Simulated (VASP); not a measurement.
A (110) film of ZnS (zinc blende), modelled as a strained bulk cell without vacuum. The strain is along [001] in the plane, the other in-plane axis is held at its unstrained length, and the normal axis and ions are relaxed with PBEsol. Gaps from PBEsol in VASP (PAW), over mesh and path in the film cell's folded zone.

```json
[
 {"strain (%)": "-1", "gap (eV)": "2.074"},
 {"strain (%)": "+1", "gap (eV)": "2.043"}
]
```

Task: Take the line through the two rows and predict the gap at +2 %.

Result: The slope is -0.015 eV per cent, which gives 2.058 + (-0.015)(+2) = 2.03 eV. The run gave 1.99 eV, -0.04 eV from the line. The two rows lie on either side of zero strain, where strain of either sign splits the top of the valence band, so the gap needn't follow one line across it.

Runs of the series that failed, ran out of time, didn't relax or are held back are left out.

The compound is ZnS in the zinc blende structure.
